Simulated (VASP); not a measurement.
Consider the following.

```xyz
2
Lattice="1.5188 -2.6015 0.0000 1.5188 2.6015 0.0000 0.0000 0.0000 4.6580" Properties=species:S:1:pos:R:3 pbc="T T T"
Ti     1.5188     0.8672     1.1645
Ti     1.5648    -0.8672     3.4935
```

All values below come from PBE GGA, VASP's PBE PAW potentials (set 64) (plane waves; VASP). Numerical set-up: 400 eV cut-off, 12×12×7 Γ-centred mesh, first-order Methfessel-Paxton smearing of 0.10 eV, potentials Ti_sv.

Task: Which forces act on the atoms, in eV/Å?

Result: 
```
atom      Fx      Fy     Fz
----  ------  ------  -----
Ti1    0.072   0.030  0.000
Ti2   -0.072  -0.030  0.000
```

Task: Give the stress tensor in GPa (positive for a compressed cell).

Result: 
```
-7.99  -0.54   0.00
-0.54  -6.77   0.00
 0.00   0.00  -4.76
```
The pressure is its mean diagonal, -6.50 GPa.

The compound is Ti in the hcp structure. The cell was not relaxed at this level, atoms are displaced from their ideal sites.
